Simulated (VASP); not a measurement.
# RbAu2I6 (a cell with a defect) in VASP: a series of runs, part 2 of 2

VASP 6.6.1. The steps go on from the part before.

### 3 Single point, PBE

INCAR reads:

```
ALGO = Fast ; EDIFF = 1E-6
ENCUT = 520 ; GGA = PE
ISIF = 2 ; ISMEAR = -1
LASPH = T ; LCHARG = T
LELF = T ; LREAL = F
LVHAR = T ; LWAVE = F
NBANDS = 46 ; NELM = 100
PREC = Accurate ; SIGMA = 0.05
```

KPOINTS reads:

```
k-points
0
Gamma
  2 2 2
```

POSCAR reads:

```
RbAu2I6
1.0
    3.1586830000      3.8227030000      5.9621710000
    3.2990390000     -4.1210870000      6.0824980000
    8.5940820000     -0.1543880000     -0.1363430000
Au Rb I
2 1 6
Direct
    0.0105544418      0.9861608398      0.9935803258
    0.5041265821      0.5071539993      0.5015444480
    0.2849102879      0.2794776311      0.2253140140
    0.2698484791      0.8040705833      0.1844428507
    0.2080790653      0.7326177155      0.8115470365
    0.7338323382      0.2193966758      0.8209789107
    0.8001903171      0.2734466267      0.1836255882
    0.7199205925      0.6946447269      0.3483188801
    0.2818612114      0.2846380570      0.6539400872
```

Potentials or basis: VASP PAW PBE potentials, release 64 (Au, Rb_sv, I).

On the command line:

```sh
> cat potpaw_PBE.64/Au/POTCAR potpaw_PBE.64/Rb_sv/POTCAR potpaw_PBE.64/I/POTCAR > POTCAR
> mpirun -np 1 vasp_std > vasp.out
```

OUTCAR:

```text
EDIFF = 1E-6
   ENCUT = 520
   GGA = PE
   ISIF = 2
   ISMEAR = -1
   LASPH = T
   LREAL = F
   NELM = 100
   PREC = Accurate

 ion  position               nearest neighbor table
   1  0.011  0.986  0.994-   6 2.56   4 2.56   5 2.57   7 2.82
   2  0.504  0.507  0.502-   8 2.45   9 2.70   6 3.26   4 3.27   5 3.28   7 3.37   3 4.65
   3  0.285  0.279  0.225-   9 3.69   6 3.85   7 3.85   5 3.91   7 3.94   8 4.04   4 4.04   4 4.05
                             8 4.20   2 4.65
   4  0.270  0.804  0.184-   1 2.56   2 3.27   3 4.04   3 4.05
   5  0.208  0.733  0.812-   1 2.57   2 3.28   3 3.91
   6  0.734  0.219  0.821-   1 2.56   2 3.26   3 3.85
   7  0.800  0.273  0.184-   1 2.82   2 3.37   3 3.85   3 3.94
   8  0.720  0.695  0.348-   2 2.45   3 4.04   3 4.20
   9  0.282  0.285  0.654-   2 2.70   3 3.69

  LATTYP: Found a triclinic cell.
 ALAT       =     8.0538064482
 B/A-ratio  =     1.8446710117
 C/A-ratio  =     2.6593096673
 COS(alpha) =     0.0030044879
 COS(beta)  =     0.5058185638
 COS(gamma) =     0.8488628006

  Lattice vectors:

 A1 = (  -3.2990390000,   4.1210870000,  -6.0824980000)
 A2 = (   1.9960040000,   8.0877860000, -12.3013390000)
 A3 = ( -20.3468470000,  -3.5139270000,  -5.6894850000)

Analysis of symmetry for initial positions (statically):
=====================================================================
 Subroutine PRICEL returns:
 Original cell was already a primitive cell.

 Routine SETGRP: Setting up the symmetry group for a
 triclinic supercell.

 Subroutine GETGRP returns: Found  1 space group operations
 (whereof  1 operations were pure point group operations)
 out of a pool of  2 trial point group operations.

The static configuration has the point symmetry C_1 .

Analysis of symmetry for dynamics (positions and initial velocities):
[... 130 lines left out ...]
  Fermi-wavevector in a.u.,A,eV,Ry     =   0.917709  1.734219 11.458694  0.842190
  Thomas-Fermi vector in A             =   2.042709
   LORBIT       =      0    0 simple, 1 ext, 2 COOP (PROOUT), +10 PAW based schemes
   GGA     = PE    functional components
   LHFCALC =     F    Hartree Fock is set to
   AEXX    =    0.0000 exact exchange contribution
   IVDW    =     0    specifies the selected vdW correction
   LEPSILON=     F    determine dielectric tensor
   LRPA    =     F    only Hartree local field effects (RPA)
 non-spin polarized calculation
 RMM-DIIS sequential band-by-band and
  energy-cutoff  :      520.00
  volume of cell :      414.41
 maximum number of plane-waves:     11186
 NGX is ok and might be reduce to    60
   NGX = 29   NGY = 29   NGZ = 31

 number of electron      73.0000000 magnetization

 Free energy of the ion-electron system (eV)
  ---------------------------------------------------
  ext. energy  EPLUGINS =         0.00000000
  ---------------------------------------------------
  free energy    TOTEN  =       -19.21355501 eV

  energy without entropy =      -19.14835408  energy(sigma->0) =      -19.18095454

 E-fermi :   0.8907     XC(G=0):  -7.2896

 val. band max:        0.8366265329   @ k =   0.0000   0.0000   0.0000
 cond. band min:       0.9235599591   @ k =   0.5000   0.5000   0.0000
 fundamental gap:      0.0869334262
 Fermi energy:         0.8906727474

 k-point     1 :       0.0000    0.0000    0.0000
  band No.  band energies     occupation
      1     -25.0781      2.00000
      2     -11.5901      2.00000
      3     -10.9924      2.00000
      4     -10.8914      2.00000
      5     -10.8460      2.00000
      6     -10.7149      2.00000
[... 381 lines left out ...]
     45       7.1093      0.00000
     46       7.2910      0.00000

------------------------ aborting loop because EDIFF is reached ----------------------------------------

  FORCE on cell =-STRESS in cart. coord.  units (eV):
  Direction    XX          YY          ZZ          XY          YZ          ZX
  --------------------------------------------------------------------------------------
  -------------------------------------------------------------------------------------
  Total        3.9530448      4.0080440      3.9599365      2.6288302      0.7913159      0.3158643
  in kB       15.2830588     15.4956939     15.3097030     10.1634481      3.0593449      1.2211782
  external PRESSURE =      15.3628186 kB  Pullay stress =       0.0000000 kB

 VOLUME and BASIS-vectors are now :
 -----------------------------------------------------------------------------
  energy-cutoff  :      520.00
  volume of cell :      414.41
      direct lattice vectors                 reciprocal lattice vectors
     3.158683000  3.822703000  5.962171000     0.003621872  0.127224410  0.084234169
     3.299039000 -4.121087000  6.082498000    -0.000963508 -0.124682888  0.080452081
     8.594082000 -0.154388000 -0.136343000     0.115397817  0.001102169 -0.061842974

 POSITION                                       TOTAL-FORCE (eV/Angst)
 -----------------------------------------------------------------------------------
     11.82563     -4.17710      5.92578         1.034520     -1.039573      0.233289
      7.57581     -0.24033      6.02207        -0.107561      0.086751     -2.268207
      3.75832     -0.09741      3.36789        -0.039117     -0.009832     -0.038614
      5.09014     -2.31057      6.47449         0.653012      0.868660      0.130758
     10.04869     -2.34905      5.58610        -0.670209      0.706799     -0.188882
     10.09730      1.77432      5.59778        -0.737106     -0.838603     -0.155911
      5.00775      1.90364      6.40907        -0.344700      0.236514     -0.099597
      7.55914     -0.16443      8.46997         0.082936      0.021744      1.788751
      7.44936     -0.19651      3.32265         0.128226     -0.032460      0.598413
 -----------------------------------------------------------------------------------
    total drift:                                0.001351     -0.000442      0.002775

  FREE ENERGIE OF THE ION-ELECTRON SYSTEM (eV)
  ---------------------------------------------------
  free  energy   TOTEN  =       -19.2135550125 eV

  energy  without entropy=      -19.1483540767  energy(sigma->0) =      -19.18095454
```

stdout:

```text
POSCAR found type information on POSCAR AuRbI
 POSCAR found :  3 types and       9 ions
 scaLAPACK will be used
 LDA part: xc-table for (Slater+PW92), standard interpolation
 POSCAR, INCAR and KPOINTS ok, starting setup
 FFT: planning ... GRIDC
 FFT: planning ... GRID_SOFT
 FFT: planning ... GRID
 WAVECAR not read
 entering main loop
```

Wall time 5.3 min (1 thread of Intel Xeon Platinum 8259CL at 2.50GHz (Skylake/Cascade Lake), shared host); peak memory 0.6 GiB.

Results:

```
Free energy            : -19.2136 eV
Pressure               : 1.5 GPa
Largest force          : 2.272 eV/Å
Band gap on the k mesh : none (metal or under the smearing width)
```

Forces in eV/Å, atoms in the order of the input:
```
Au   1.035 -1.040  0.233
Au  -0.108  0.087 -2.268
Rb  -0.039 -0.010 -0.039
I    0.653  0.869  0.131
I   -0.670  0.707 -0.189
I   -0.737 -0.839 -0.156
I   -0.345  0.237 -0.100
I    0.083  0.022  1.789
I    0.128 -0.032  0.598
```

Stress tensor (GPa, compression positive):
```
1.53 1.02 0.12
1.02 1.55 0.31
0.12 0.31 1.53
```

Caveat: the k mesh is coarse (spacing up to 0.48 Å⁻¹), so the values aren't converged; an odd number of electrons without spin polarisation forces a metal; a magnetic or distorted state may lie lower. The run has no spin-orbit coupling, so splittings on Au, I are missing.

### 4 Single point, PBE

INCAR reads:

```
PREC = Accurate ; ENCUT = 520
EDIFF = 1E-7 ; ISMEAR = -1
SIGMA = 0.05 ; LREAL = F
LASPH = T ; NELM = 100
ALGO = Fast ; ISIF = 2
LWAVE = F ; LCHARG = F
GGA = PE ; NBANDS = 46
```

KPOINTS reads:

```
regular mesh
0
Gamma
  2 2 2
```

POSCAR reads:

```
RbAu2I6
1.0
    3.1586830000      3.8227030000      5.9621710000
    3.2990390000     -4.1210870000      6.0824980000
    8.5940820000     -0.1543880000     -0.1363430000
Au Rb I
2 1 6
Direct
    0.0121671130      0.9861042201      0.9967094411
    0.4992969977      0.5043956502      0.5051349452
    0.2840292318      0.2837740971      0.2228000478
    0.2735191841      0.8009622714      0.1827564401
    0.2122733983      0.7303871513      0.8096689010
    0.7296892092      0.2262680771      0.8179955566
    0.8031549834      0.2700703043      0.1831149087
    0.7216231507      0.6963256017      0.3475697468
    0.2801184197      0.2880967772      0.6550097155
```

Potentials or basis: VASP PAW PBE potentials, release 64 (Au, Rb_sv, I).

On the command line:

```sh
> cat potpaw_PBE.64/Au/POTCAR potpaw_PBE.64/Rb_sv/POTCAR potpaw_PBE.64/I/POTCAR > POTCAR
> mpirun -np 1 vasp_std > vasp.out
```

OUTCAR:

```text
PREC = Accurate
   ENCUT = 520
   EDIFF = 1E-7
   ISMEAR = -1
   LREAL = F
   LASPH = T
   NELM = 100
   ISIF = 2
   GGA = PE

 ion  position               nearest neighbor table
   1  0.012  0.986  0.997-   4 2.54   5 2.61   6 2.62   7 2.78
   2  0.499  0.504  0.505-   8 2.52   9 2.65   6 3.21   5 3.24   4 3.27   7 3.40   3 4.63
   3  0.284  0.284  0.223-   9 3.72   6 3.83   7 3.86   5 3.87   7 3.93   4 4.00   8 4.02   4 4.08
                             8 4.22   2 4.63
   4  0.274  0.801  0.183-   1 2.54   2 3.27   3 4.00   3 4.08
   5  0.212  0.730  0.810-   1 2.61   2 3.24   3 3.87
[... 598 lines left out ...]
  in kB       12.0155104     11.1799342     10.7299995      9.0368244      2.7354530      1.1140945
  external PRESSURE =      11.3084813 kB  Pullay stress =       0.0000000 kB

 VOLUME and BASIS-vectors are now :
 -----------------------------------------------------------------------------
  energy-cutoff  :      520.00
  volume of cell :      414.41
      direct lattice vectors                 reciprocal lattice vectors
     3.158683000  3.822703000  5.962171000     0.003621872  0.127224410  0.084234169
     3.299039000 -4.121087000  6.082498000    -0.000963508 -0.124682888  0.080452081
     8.594082000 -0.154388000 -0.136343000     0.115397817  0.001102169 -0.061842974

 POSITION                                       TOTAL-FORCE (eV/Angst)
 -----------------------------------------------------------------------------------
     11.85743     -4.17119      5.93462         0.155933     -1.251646      0.055382
      7.58231     -0.24798      5.97601        -0.084357      0.098430     -1.137695
      3.74810     -0.11810      3.38911        -0.028562      0.000339     -0.051830
      5.07699     -2.28347      6.47770         0.782650      1.015974      0.180826
     10.03844     -2.32353      5.59780        -0.372253      0.373965     -0.113469
     10.08125      1.73063      5.61528        -0.345914     -0.344029     -0.081246
      5.00159      1.92897      6.40628        -0.246775      0.136816     -0.072853
      7.56363     -0.16473      8.49045         0.057655     -0.004115      0.943482
      7.46445     -0.21759      3.33316         0.081623     -0.025734      0.277402
 -----------------------------------------------------------------------------------
    total drift:                                0.000522     -0.000076      0.000708

  FREE ENERGIE OF THE ION-ELECTRON SYSTEM (eV)
  ---------------------------------------------------
  free  energy   TOTEN  =       -19.4096591408 eV

  energy  without entropy=      -19.3475149258  energy(sigma->0) =      -19.37858703
```

It took 6.8 min on 1 thread of Intel Xeon Platinum 8259CL at 2.50GHz (Skylake/Cascade Lake), shared host; peak memory 0.59 GiB.

Results:

* Free energy: -19.4097 eV
* Pressure: 1.1 GPa
* Largest force: 1.295 eV/Å
* Band gap on the k mesh: none (metal or under the smearing width)

Forces on the atoms (eV/Å):
```
Au   0.156 -1.252  0.055
Au  -0.084  0.098 -1.138
Rb  -0.029  0.000 -0.052
I    0.783  1.016  0.181
I   -0.372  0.374 -0.113
I   -0.346 -0.344 -0.081
I   -0.247  0.137 -0.073
I    0.058 -0.004  0.943
I    0.082 -0.026  0.277
```

Stress tensor (GPa, compression positive):
```
1.20 0.90 0.11
0.90 1.12 0.27
0.11 0.27 1.07
```

Caveat: the k mesh is coarse (spacing up to 0.48 Å⁻¹), so the values aren't converged; an odd number of electrons without spin polarisation forces a metal; a magnetic or distorted state may lie lower.
